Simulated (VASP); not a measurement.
```
CELL_PARAMETERS angstrom
      7.89216     0.00000     0.00000
      0.00000     7.89216     0.00000
      0.00000     0.00000    11.83823
ATOMIC_POSITIONS crystal
  Sr 0.00009 0.99542 0.99818
  Sr 0.00449 0.99562 0.32292
  Sr 0.01182 0.99046 0.66887
  Sr 0.00111 0.49278 0.00203
  Sr 0.00428 0.49237 0.33075
  Sr 0.00911 0.49559 0.67254
  Sr 0.50311 0.99468 0.00068
  Sr 0.50207 0.99668 0.32822
  Sr 0.50072 0.98898 0.67005
  Sr 0.50391 0.49256 0.00490
  Sr 0.49563 0.49070 0.31789
  Sr 0.49713 0.48723 0.69097
  Ti 0.25310 0.23732 0.16808
  Ti 0.25646 0.23918 0.50164
  Ti 0.25424 0.23758 0.83763
  Ti 0.25501 0.73966 0.16891
  Ti 0.26299 0.74039 0.50176
  Ti 0.25644 0.73968 0.83943
  Ti 0.75501 0.23921 0.16374
  Ti 0.76292 0.23882 0.49832
  Ti 0.75817 0.23736 0.83024
  Ti 0.75714 0.74011 0.16483
  Ti 0.76597 0.76052 0.49900
  Ti 0.75904 0.74027 0.83158
  O  0.24876 0.00239 0.15116
  O  0.99801 0.25796 0.17392
  O  0.24696 0.25194 0.99835
  O  0.20528 0.00546 0.49034
  O  0.99020 0.29837 0.50576
  O  0.24494 0.24874 0.33094
  O  0.24605 0.00195 0.81911
  O  0.99720 0.25934 0.84179
  O  0.24048 0.25520 0.66290
  O  0.24807 0.50226 0.15415
  O  0.99716 0.76121 0.15709
  O  0.24568 0.75191 0.99381
  O  0.25870 0.50609 0.48151
  O  0.99258 0.73246 0.49717
  O  0.23926 0.75673 0.32629
  O  0.24397 0.50196 0.82194
  O  0.99727 0.75979 0.82408
  O  0.24590 0.74714 0.65776
  O  0.74257 0.00130 0.18171
  O  0.49739 0.26088 0.17376
  O  0.75053 0.24765 0.00569
  O  0.76426 0.00325 0.50707
  O  0.49640 0.24403 0.50673
  O  0.74460 0.25344 0.34051
  O  0.73902 0.00085 0.84526
  O  0.49661 0.26095 0.84065
  O  0.74756 0.25026 0.67192
  O  0.74407 0.50222 0.17868
  O  0.49631 0.75625 0.16049
  O  0.74482 0.75243 0.00156
  O  0.70537 0.50578 0.50840
  O  0.49484 0.78795 0.49204
  O  0.74627 0.74849 0.33647
  O  0.74043 0.50230 0.84624
  O  0.49527 0.75516 0.82259
  O  0.74421 0.75293 0.66740
  H  0.58411 0.51009 0.50396
```
Cell charge -1.

Calculation: PBE GGA, VASP's PBE PAW potentials (set 64) (plane waves; VASP 6.6.1). Numerical set-up: PREC = Normal, LREAL = Auto, ISYM = 0, NELECT = 386.0, EDIFF = 1E-5, 400 eV cut-off, 1×1×1 Γ-centred mesh, Gaussian smearing of 0.050 eV, potentials Sr_sv Ti O H.

The cell is charged, with a uniform compensating background. The supercell is sampled at Γ alone, which is coarse: total energies, pressure and levels can be off, energies of defects by several tenths of an eV.

The ions are relaxed. Which structure does the run end with?

```
CELL_PARAMETERS angstrom
      7.89216     0.00000     0.00000
      0.00000     7.89216     0.00000
      0.00000     0.00000    11.83823
ATOMIC_POSITIONS crystal
  Sr 0.00598 0.99401 0.00415
  Sr 0.00938 0.99180 0.33265
  Sr 0.00506 0.99737 0.67322
  Sr 0.00718 0.49583 0.00447
  Sr 0.01810 0.49687 0.33105
  Sr 0.00856 0.50134 0.67382
  Sr 0.51739 0.99533 0.00326
  Sr 0.51580 0.99613 0.33100
  Sr 0.50808 0.99832 0.67605
  Sr 0.51375 0.49391 0.00282
  Sr 0.50632 0.49160 0.31194
  Sr 0.49916 0.49764 0.69254
  Ti 0.25993 0.23831 0.17284
  Ti 0.26436 0.23525 0.50673
  Ti 0.25800 0.24175 0.84311
  Ti 0.26350 0.74481 0.17302
  Ti 0.27316 0.74541 0.50679
  Ti 0.25834 0.74475 0.84347
  Ti 0.76578 0.24388 0.17170
  Ti 0.76410 0.24120 0.50498
  Ti 0.76336 0.24396 0.83904
  Ti 0.76392 0.74398 0.17219
  Ti 0.76231 0.75241 0.50434
  Ti 0.76383 0.74636 0.83938
  O  0.23136 0.00121 0.15932
  O  0.99778 0.26298 0.16054
  O  0.23989 0.24959 0.99879
  O  0.19159 0.00492 0.49975
  O  0.98796 0.31356 0.49897
  O  0.24168 0.24467 0.33124
  O  0.23361 0.00245 0.82753
  O  0.99571 0.25878 0.82314
  O  0.24949 0.25412 0.66314
  O  0.23605 0.50371 0.16481
  O  0.99686 0.75909 0.16646
  O  0.23676 0.74866 0.99886
  O  0.29849 0.50564 0.49136
  O  0.99144 0.70924 0.49221
  O  0.25561 0.75689 0.33128
  O  0.23044 0.50349 0.82992
  O  0.99583 0.76229 0.82221
  O  0.24820 0.74589 0.66303
  O  0.73277 0.00096 0.16913
  O  0.49314 0.25928 0.15796
  O  0.75196 0.23848 0.99905
  O  0.78613 0.00020 0.49787
  O  0.49435 0.21090 0.49295
  O  0.74734 0.25279 0.33301
  O  0.72730 0.00106 0.83009
  O  0.49165 0.26111 0.83240
  O  0.74045 0.24745 0.66461
  O  0.73243 0.50060 0.15914
  O  0.49523 0.75824 0.15263
  O  0.75734 0.75410 0.99925
  O  0.66618 0.50268 0.50131
  O  0.49479 0.81366 0.49921
  O  0.73597 0.73964 0.33309
  O  0.73255 0.50130 0.83729
  O  0.49223 0.75648 0.83054
  O  0.74460 0.74318 0.66421
  H  0.54055 0.49877 0.50147
```
Cell charge -1.

How much energy does the relaxation gain?

The energy (σ→0) changes by -14.2 meV/atom, in 66 ionic steps.

The cell is a supercell with a defect, built from SrTiO3 (cubic perovskite, the ideal cubic form; the compound is cubic at room temperature and distorts only at low temperature): H_i, charge -1. The charge is that of the whole cell: the hydrogen ends bound to an oxygen, as a proton in an O–H group and not as a hydride ion, and the two surplus electrons fill Ti 3d states of the host's conduction band. Ti ions also end shifted against their oxygens throughout the cell, a polar distortion that undoped bulk SrTiO3 doesn't show. It can be an artefact of the small cell sampled at Γ alone, and the energy gain includes it and the loss of the start's small random displacements, so it isn't the relaxation energy of the defect alone. The run is not spin-polarised, so no state with unpaired spins was tried.
